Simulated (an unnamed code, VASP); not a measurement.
**Cross-check of K16Cl15O between VASP and the unnamed code**

Wanted: the spread between two codes on one cell, functional and k mesh. The cell is taken from a series of runs on this material, whose earlier steps may have relaxed or scaled it; both programs get it as it stands.

Main program and level: unnamed code; plane waves, with VASP 6.6.1 beside it; G0W0 gap at PBE.

### Step 1. Starting point

The cell holds 32 atoms: 16 K, 1 O and 15 Cl. Its edges and angles: a = 10.900 Å, b = 10.900 Å, c = 10.900 Å, α = 109.5°, β = 109.5°, γ = 109.5°. It derives from KCl. Nearest the centre at fractional (0.500, 0.500, 0.500): O17 at 0.00 Å, K2 at 2.70 Å, K16 at 2.70 Å, K5 at 2.70 Å, K13 at 2.70 Å, K4 at 2.70 Å, K6 at 2.70 Å, Cl32 at 4.45 Å. The cell carries charge −1.

### Step 2. The unnamed code: G0W0 gap, PBE

The unnamed code runs on its PAW soft_1 files.

Quasiparticle shifts depend on high empty states and on the cores, so they are the hardest test of two PAW sets.

The input, input.yaml:

```yaml
crystal:
  lattice:
    - [-6.29294, 6.29294, 6.29294]
    - [6.29294, -6.29294, 6.29294]
    - [6.29294, 6.29294, -6.29294]
  atoms:
    - { symbol: K, position: [0.0, 0.0, 0.0] }
    - { symbol: K, position: [0.2854944366, 0.2854944366, 0.5] }
    - { symbol: K, position: [0.5, 0.5, 0.0] }
    - { symbol: K, position: [0.7145055634, 0.7145055634, 0.5] }
    - { symbol: K, position: [0.2854944366, 0.5, 0.2854944366] }
    - { symbol: K, position: [0.5, 0.7145055634, 0.7145055634] }
    - { symbol: K, position: [0.75, 0.0, 0.25] }
    - { symbol: K, position: [0.0, 0.25, 0.75] }
    - { symbol: K, position: [0.5, 0.0, 0.5] }
    - { symbol: K, position: [0.75, 0.25, 0.0] }
    - { symbol: K, position: [0.0, 0.5, 0.5] }
    - { symbol: K, position: [0.25, 0.75, 0.0] }
    - { symbol: K, position: [0.7145055634, 0.5, 0.7145055634] }
    - { symbol: K, position: [0.0, 0.75, 0.25] }
    - { symbol: K, position: [0.25, 0.0, 0.75] }
    - { symbol: K, position: [0.5, 0.2854944366, 0.2854944366] }
    - { symbol: O, position: [0.5, 0.5, 0.5] }
    - { symbol: Cl, position: [0.7499004036, 0.7499004036, -0.0001991928] }
    - { symbol: Cl, position: [0.0, 0.0, 0.5] }
    - { symbol: Cl, position: [0.2500995964, 0.2500995964, 0.0001991928] }
    - { symbol: Cl, position: [0.7499004036, -0.0001991928, 0.7499004036] }
    - { symbol: Cl, position: [0.0001991928, 0.2500995964, 0.2500995964] }
    - { symbol: Cl, position: [0.2500995964, 0.5, 0.7499004036] }
    - { symbol: Cl, position: [0.5, 0.7499004036, 0.2500995964] }
    - { symbol: Cl, position: [0.0, 0.5, 0.0] }
    - { symbol: Cl, position: [0.2500995964, 0.7499004036, 0.5] }
    - { symbol: Cl, position: [0.5, 0.0, 0.0] }
    - { symbol: Cl, position: [0.7499004036, 0.2500995964, 0.5] }
    - { symbol: Cl, position: [0.2500995964, 0.0001991928, 0.2500995964] }
    - { symbol: Cl, position: [0.5, 0.2500995964, 0.7499004036] }
    - { symbol: Cl, position: [0.7499004036, 0.5, 0.2500995964] }
    - { symbol: Cl, position: [-0.0001991928, 0.7499004036, 0.7499004036] }
total_charge: -1
kpoints:
  mp_grid: { grid: [2, 2, 2] }
hamiltonian:
  xc: pbe
  pseudopotentials: { kind: paw, paw: { folder: soft_1 } }
scf:
  occupations: { method: fixed }
gw:
  n_empty_bands: 468
  ecut_chi: 50
  qp_bands: [v5, c5]
  qp_kpoints: band_edges
  screening: { model: contour_deformation }
```

The run is started by

```sh
> dft run input.yaml --threads 8 --pin off --max-ram 17510MiB --backend cpu --events-out ev --progress --plain --runs-dir out
```

Numbers of over 12 decimals in the logs are rounded to 6 here.

Log:

```text
Engine: dft, aarch64-unknown-linux-gnu
Pseudopotentials: kind: paw
Pseudopotential: K, paw, valence charge 9, recommended cutoff 420 eV (normal), soft_1/K.paw
Pseudopotential: O, paw, valence charge 6, recommended cutoff 420 eV (normal), soft_1/O.paw
Pseudopotential: Cl, paw, valence charge 7, recommended cutoff 420 eV (normal), soft_1/Cl.paw
Functional definition: PBE
  parameter kappa = 0.804
  parameter beta = 0.066725
  exchange = pbe_x(kappa = kappa, mu = beta*pi^2/3)
  correlation = pbe_c(beta = beta)
Crystal: 32 atoms, lattice volume = 996.829 Å³
Basis set: ecut = 420 eV, 19477 PW (Γ)
Bands: 160, of which v1, the nominal top of the filled ones, is band 128 counted from 1 (127 counted from 0)
Symmetry: 48 space group operations
Space group: Im-3m (ITA 229), of the structure as read, at distance tolerance 1.0e-4 Å
k-points: 3 of 8
Non-local potential: K, projectors of the file, l = 0: 3, l = 1: 2, l = 2: 2
Non-local potential: O, projectors of the file, l = 0: 2, l = 1: 2, l = 2: 1
Non-local potential: Cl, projectors of the file, l = 0: 2, l = 1: 2, l = 2: 1
PAW form: soft (Blöchl's): semilocal exchange-correlation on the pseudo side does not see the compensation charge
PAW one-centre angular grid: K, 110 points (default); XC on 64 Gauss nodes
PAW one-centre angular grid: O, 110 points (default); XC on 64 Gauss nodes
PAW one-centre angular grid: Cl, 110 points (default); XC on 64 Gauss nodes
Initial density: superposition of atomic densities (chi_scale 0.1, normalization cell, long waves kept (reshape's long-wave potential 0.12 eV rms))
Initial wavefunctions: pseudopotential atomic-orbital guess
Functional: x = pbe(κ = 0.804, μ = 0.219515), c = pbe(β = 0.066725)
SCF iter   1: F=—  HF=-41432.795775 eV  |F-HF|=—  |Δ(HF+E_count)|=         —  Δρ=4.47e-2  dr2=3.51e1  ethr=3.10e-3  ⟨swp⟩=5.3  Hψ=1538  notcnv=0  defer=82
preconditioner: auto → Resta (q_TF=auto, 2.175 Å⁻¹)  ε∞=2.5  [insulator: Δε(μ)=3.210 eV  Ē_g=14.155 eV  n_scr=176 (ndim 8)  ℏωp=17.6 eV  f_vac=0.000  ε∞_Penn≈2.5]
SCF iter   2: F=—  HF=-41420.436816 eV  |F-HF|=—  |Δ(HF+E_count)|=    1.24e1  Δρ=1.30e-2  dr2=4.06e0  ethr=3.10e-3  ⟨swp⟩=3.3  Hψ=968  notcnv=0  defer=84
SCF iter   3: F=—  HF=-41419.020906 eV  |F-HF|=—  |Δ(HF+E_count)|=    1.42e0  Δρ=5.78e-3  dr2=5.77e-1  ethr=1.58e-3  ⟨swp⟩=2.7  Hψ=862  notcnv=0  defer=85
SCF iter   4: F=—  HF=-41419.012592 eV  |F-HF|=—  |Δ(HF+E_count)|=   8.31e-3  Δρ=2.55e-3  dr2=7.49e-2  ethr=2.25e-4  ⟨swp⟩=2.7  Hψ=862  notcnv=0  defer=86
SCF iter   5: F=—  HF=-41419.035632 eV  |F-HF|=—  |Δ(HF+E_count)|=   2.30e-2  Δρ=3.14e-3  dr2=9.99e-2  ethr=2.93e-5  ⟨swp⟩=3.0  Hψ=720  notcnv=0  defer=87
SCF iter   6: F=—  HF=-41419.022352 eV  |F-HF|=—  |Δ(HF+E_count)|=   1.33e-2  Δρ=5.77e-4  dr2=3.85e-3  ethr=2.93e-5  ⟨swp⟩=2.0  Hψ=852  notcnv=0  defer=87
SCF iter   7: F=—  HF=-41419.025371 eV  |F-HF|=—  |Δ(HF+E_count)|=   3.02e-3  Δρ=1.16e-4  dr2=1.58e-4  ethr=1.51e-6  ⟨swp⟩=2.3  Hψ=706  notcnv=0  defer=87
SCF iter   8: F=—  HF=-41419.025546 eV  |F-HF|=—  |Δ(HF+E_count)|=   1.75e-4  Δρ=1.71e-5  dr2=2.94e-6  ethr=6.19e-8  ⟨swp⟩=2.0  Hψ=704  notcnv=0  defer=87
SCF iter   9: F=—  HF=-41419.025556 eV  |F-HF|=—  |Δ(HF+E_count)|=   9.46e-6  Δρ=4.21e-6  dr2=2.02e-7  ethr=1.15e-9  ⟨swp⟩=2.3  Hψ=764  notcnv=0  defer=83
SCF iter  10: F=-41419.025556 eV  HF=-41419.025556 eV  |F-HF|=1.31e-8  |Δ(HF+E_count)|=   3.60e-7  Δρ=9.19e-7  dr2=1.03e-8  ethr=3.91e-11  ⟨swp⟩=20.3  Hψ=3383  notcnv=0
SCF 1 converged in 10 iterations: F = -41419.025556 eV  dr2 = 1.03e-8
  greatest PAW one-centre occupation: 0.987 electrons in one spin orbital (limit 2), on the K atom at site 5 (counted from 0), in its partial waves of l = 0
NSCF: frozen V_eff on 3 k-points
G₀W₀ screening: q 1/3
[... further progress lines ...]
NSCF: frozen V_eff on 1 k-points
SCF converged after 10 iterations
Free energy (F): -41419.025556 eV
Harris-Foulkes:  -41419.025556 eV  (|F-HF|=1.31e-8)
Internal energy: -41419.025556 eV  (E = F + TS)
E sigma→0 (E₀):  -41419.025556 eV
Fermi energy:    3.652741 eV
--- Per-component energies (eV) ---
  E_band       = -2122.264186
  E_kinetic    = 6558.730883
  E_local      = -13768.665813  (includes V_loc(G=0)·N_el)
  E_nonlocal   = 724.081455
  E_hartree    = 4717.191156
  E_xc         = -3873.309395
  E_vxc        = -4514.089103  (∫ρ·V_xc dr)
  E_paw        = -22563.644688  (= ΣΔE_a)
  E_vpaw       = -556.704132  (= ΣTr[D̂ρ^β])
  E_aug_tail   = 0.002292  (compensation charges beyond the density's cutoff)
  E_ewald      = -13213.411446
  E_smearing   = -0.000000  (= −TS)
  E_closure    = -0.000000  (closes the sum)
  E_deformation_potential = -9.795951  (in the stress; not in F)
  Σ components = -41419.025556   (vs F -41419.025556, Δ=0.00e0)
--- Band table (eV) ---
  k-point 0: bands = [... 124 lower, 0.7677, 3.6527, 3.6527, 3.6527, 5.8212, 7.3034, 7.3034, 7.3034, ... 28 higher]
  k-point 1: bands = [... 124 lower, 0.7497, 3.6413, 3.6444, 3.6526, 6.7175, 6.7214, 7.7419, 7.7949, ... 28 higher]
  k-point 2: bands = [... 124 lower, 0.7038, 3.6507, 3.6507, 3.6507, 7.2430, 7.2430, 7.2430, 7.3258, ... 28 higher]
--- G₀W₀: contour deformation, 6 samples at zero and on the imaginary axis and 2 off it, 8 q-points, 468 empty bands' worth ---
  eigenvalues of the whole cell's RPA ε∞ on this k-mesh (on a slab, of 1 + 4πα/V) = 2.2128, 2.2128, 2.2128; static W/v taken at q = 0 is 0.451924
  bands read: the sum over 596 bands ends inside a degenerate multiplet in 1 slot, whose members it reads at an even weight; the widest, k=0: bands 595 to 597 (counted from 1) at 2/3 each
  gw.qp_kpoints: band_edges: 3 of 3 stored k-points solved, in 1 pass; an edge of the gap read off the rows below is read off those points alone
    ik  band        ε_KS         Σx   Σc(E_QP)       V_xc       Z   E_QP_lin       E_QP  E_QP is
     0   124      0.7677   -20.5310     2.9553   -16.0624  0.8038    -0.7803    -0.7457  root
     0   125      0.7677   -20.5310     2.9553   -16.0624  0.8038    -0.7803    -0.7457  root
     0   126      3.6527   -22.8126     4.4011   -17.6473  0.7241     2.8711     2.8886  root
     0   127      3.6527   -22.8126     4.4011   -17.6473  0.7241     2.8711     2.8886  root
     0   128      3.6527   -22.8126     4.4011   -17.6473  0.7241     2.8711     2.8886  root
     0   129      5.8212    -4.2400    -2.7529    -7.8899  0.8681     6.7253     6.7183  root
     0   130      7.3034    -3.3745    -2.6878    -7.4874  0.8670     8.7497     8.7283  root
     0   131      7.3034    -3.3745    -2.6878    -7.4874  0.8670     8.7497     8.7283  root
     0   132      7.3034    -3.3745    -2.6878    -7.4874  0.8670     8.7497     8.7283  root
     0   133      8.2236    -4.7087    -2.8075    -8.7511  0.8564     9.4762     9.4585  root
     1   124      0.7112   -20.2052     2.9583   -15.7054  0.8027    -0.8677    -0.8304  root
     1   125      0.7497   -20.3002     2.9582   -15.8121  0.8028    -0.8167    -0.7802  root
     1   126      3.6413   -22.7155     4.3820   -17.5679  0.7243     2.8581     2.8757  root
     1   127      3.6444   -22.7585     4.3943   -17.5992  0.7241     2.8619     2.8795  root
     1   128      3.6526   -22.8090     4.4003   -17.6445  0.7241     2.8708     2.8883  root
     1   129      6.7175    -4.9757    -2.7204    -8.7282  0.8613     7.7601     7.7495  root
     1   130      6.7214    -4.9241    -2.7650    -8.7206  0.8614     7.7633     7.7528  root
     1   131      7.7419    -3.8337    -2.7625    -8.0049  0.8624     9.1732     9.1505  root
     1   132      7.7949    -4.6487    -2.7829    -8.6945  0.8559     9.0760     9.0578  root
     1   133      7.8033    -4.3584    -2.7956    -8.3703  0.8613     9.0354     9.0196  root
     2   124      0.7038   -20.5595     2.9584   -16.0726  0.8042    -0.8601    -0.8246  root
     2   125      0.7038   -20.5595     2.9584   -16.0726  0.8042    -0.8601    -0.8246  root
     2   126      3.6507   -22.7902     4.3966   -17.6285  0.7242     2.8681     2.8857  root
     2   127      3.6507   -22.7902     4.3966   -17.6285  0.7242     2.8681     2.8857  root
     2   128      3.6507   -22.7902     4.3966   -17.6285  0.7242     2.8681     2.8857  root
     2   129      7.2430    -5.0270    -2.8079    -9.0003  0.8586     8.4229     8.4084  root
     2   130      7.2430    -5.0270    -2.8079    -9.0003  0.8586     8.4229     8.4084  root
     2   131      7.2430    -5.0270    -2.8079    -9.0003  0.8586     8.4229     8.4084  root
     2   132      7.3258    -4.7977    -2.8107    -8.7425  0.8610     8.4736     8.4599  root
     2   133      7.3258    -4.7977    -2.8107    -8.7425  0.8610     8.4736     8.4599  root
```

Elapsed: 2.3 min, on 8 threads of Arm Neoverse V2, shared host; peak memory 6.1 GiB.

### Step 3. VASP: G0W0 gap, PBE

The same cell, functional and mesh now go to VASP, with its own data sets and cutoff.

Lines of VASP's logs that name or quote its potential files are left out.

The input, INCAR:

```
SYSTEM = K16Cl15O
PREC = Accurate
ENCUT = 440
ISMEAR = 0
SIGMA = 0.01
LREAL = Auto
GGA = PE
NELECT = 256
NBANDS = 596
ALGO = EVGW0
NELMGW = 1
ENCUTGW = 50
NOMEGA = 64
PRECFOCK = Fast
NBANDSGW = 136
LWAVE = .FALSE.
LCHARG = .FALSE.
```

The input, POSCAR:

```
K16Cl15O
1.0
   -6.2929400000      6.2929400000      6.2929400000
    6.2929400000     -6.2929400000      6.2929400000
    6.2929400000      6.2929400000     -6.2929400000
K O Cl
16 1 15
Direct
    0.0000000000      0.0000000000      0.0000000000
    0.2854944366      0.2854944366      0.5000000000
    0.5000000000      0.5000000000      0.0000000000
    0.7145055634      0.7145055634      0.5000000000
    0.2854944366      0.5000000000      0.2854944366
    0.5000000000      0.7145055634      0.7145055634
    0.7500000000      0.0000000000      0.2500000000
    0.0000000000      0.2500000000      0.7500000000
    0.5000000000      0.0000000000      0.5000000000
    0.7500000000      0.2500000000      0.0000000000
    0.0000000000      0.5000000000      0.5000000000
    0.2500000000      0.7500000000      0.0000000000
    0.7145055634      0.5000000000      0.7145055634
    0.0000000000      0.7500000000      0.2500000000
    0.2500000000      0.0000000000      0.7500000000
    0.5000000000      0.2854944366      0.2854944366
    0.5000000000      0.5000000000      0.5000000000
    0.7499004036      0.7499004036      0.9998008072
    0.0000000000      0.0000000000      0.5000000000
    0.2500995964      0.2500995964      0.0001991928
    0.7499004036      0.9998008072      0.7499004036
    0.0001991928      0.2500995964      0.2500995964
    0.2500995964      0.5000000000      0.7499004036
    0.5000000000      0.7499004036      0.2500995964
    0.0000000000      0.5000000000      0.0000000000
    0.2500995964      0.7499004036      0.5000000000
    0.5000000000      0.0000000000      0.0000000000
    0.7499004036      0.2500995964      0.5000000000
    0.2500995964      0.0001991928      0.2500995964
    0.5000000000      0.2500995964      0.7499004036
    0.7499004036      0.5000000000      0.2500995964
    0.9998008072      0.7499004036      0.7499004036
```

The input, KPOINTS:

```
Automatic mesh
0
Gamma
2 2 2
0 0 0
```

The projector-augmented-wave data sets are K_sv_GW, O_GW and Cl_GW (PBE family, release 64).

The run is started by

```sh
> export OMP_NUM_THREADS=3
> mpirun -np 1 vasp_std
```

Log:

```text
[banner, memory and clock lines left out]
running    1 mpi-ranks, on    1 nodes
[...]
Offloading initialized ...    1 GPUs detected
[...]
|                                                                             |
|           W    W    AA    RRRRR   N    N  II  N    N   GGGG   !!!           |
|           W    W   A  A   R    R  NN   N  II  NN   N  G    G  !!!           |
|           W    W  A    A  R    R  N N  N  II  N N  N  G       !!!           |
|           W WW W  AAAAAA  RRRRR   N  N N  II  N  N N  G  GGG   !            |
|           WW  WW  A    A  R   R   N   NN  II  N   NN  G    G                |
|           W    W  A    A  R    R  N    N  II  N    N   GGGG   !!!           |
|                                                                             |
|     The default for ENCUTGWSOFT is different in this version of VASP.       |
|     please manually set ENCUTGWSOFT =50 in the INCAR file.                  |
|                                                                             |

[...]
120.275    0.000  144.675    0.000  181.949    0.000  245.790    0.000
 responsefunction array rank=     814
 LDA part: xc-table for (Slater+PW92), standard interpolation

 allocating  64 responsefunctions rank=   814
 shmem allocating  64 responsefunctions rank=   814
 response function shared by NCSHMEM nodes    1
 Doing            64  frequencies on each core in blocks of            64
NQ=   1    0.0000    0.0000    0.0000,
|.........|.........|.........|.........|.........|.........|.........|.........
 performed       1444000 updates of chi_q(r,r)
 total number of BLAS operations       7231.87 Gflops
NQ=   2    0.5000    0.0000    0.0000,
|.........|.........|.........|.........|.........|.........|.........|.........
 performed       3375000 updates of chi_q(r,r)
 total number of BLAS operations      17468.38 Gflops
NQ=   3    0.5000    0.5000    0.5000,
|.........|.........|.........|.........|.........|.........|.........|.........
 performed       4819000 updates of chi_q(r,r)
 total number of BLAS operations      24572.82 Gflops
 resolving degeneracies of screened two electron integrals

 calculate QP shifts <psi_nk| G(iteration)W_0 |psi_nk>: iteration 1
 entering main loop
[key lines of the parts left out:]
E-fermi :   3.2628
```

Parts of OUTCAR (step 3):

```text
 QP shifts <psi_nk| G(iteration)W_0 |psi_nk>: iteration 1
 for sc-GW calculations column KS-energies equals QP-energies in previous step
 and V_xc(KS)=  KS-energies - (<T + V_ion + V_H > + <T+V_H+V_ion>^1  + <V_x>^1)
 k-point   1 :       0.0000    0.0000    0.0000
  band No.  KS-energies  QP-energies   sigma(KS)   V_xc(KS)     V^pw_x(r,r')   Z            occupation Imag(sigma)
    ...
    125      -0.7048      -2.2332     -15.8613     -13.9557     -18.4251       0.8021       2.0000       0.0986
    126       2.1776       1.3612     -17.8501     -16.7189     -21.8898       0.7217       2.0000       0.1737
    127       2.1776       1.3612     -17.8501     -16.7189     -21.8898       0.7217       2.0000       0.1737
    128       2.1776       1.3612     -17.8501     -16.7189     -21.8898       0.7217       2.0000       0.1737
    129       4.3481       5.2536      -5.8036      -6.8518      -3.1987       0.8639       0.0000      -0.0655
    130       5.8309       7.2690      -5.6046      -7.2772      -3.1629       0.8598       0.0000      -0.0671
    131       5.8309       7.2690      -5.6046      -7.2772      -3.1629       0.8598       0.0000      -0.0671
    132       5.8309       7.2690      -5.6046      -7.2772      -3.1629       0.8598       0.0000      -0.0671
    ...

[... 3 further parts left out ...]
[key lines of the parts left out:]
E-fermi :   3.2628
```

The cell is charged against a uniform background.

### Step 4. Differences

Known differences besides the PAW data sets themselves: fixed occupations in the unnamed code, narrow Gaussian smearing in VASP; the cutoff is 420 eV in the unnamed code and 440 eV in VASP (PREC = Accurate, projectors in real space); VASP leaves aspherical gradient terms in its spheres out (LASPH is not set), the unnamed code keeps them; the unnamed code integrates over frequency by contour deformation, VASP on a grid of NOMEGA points. Total energies have different zeros and are not compared.

The two programs side by side:

| quantity | unnamed code | VASP | difference |
| --- | --- | --- | --- |
| G0W0 gap on the mesh (eV) | 3.83 | 3.89 | -0.06 |
| PBE gap under it (eV) | 2.17 | 2.17 | 0.00 |

### Step 5. Results

* difference in G0W0 gap on the mesh (G0W0 gap, PBE): -0.062 eV

**Reading.** The difference in G0W0 gap on the mesh is -0.062 eV (G0W0 gap, PBE), within the 0.15 eV picked in this series as the mark of a large difference. How closely two codes agree says nothing of how well the functional describes the real material.

[Lines on the potential files, build, host, timing and source positions are cut from VASP's logs without a mark.]

[Logs are printed without paths, hosts, clocks, repeated set-up lines and the standing remarks that a program may print on its own settings, such as how far it seeks lower states.]

[Hosts, paths, dates, database ids (printed as entryN), source tags and the programs' standing remarks are cut or masked in the printed files.]
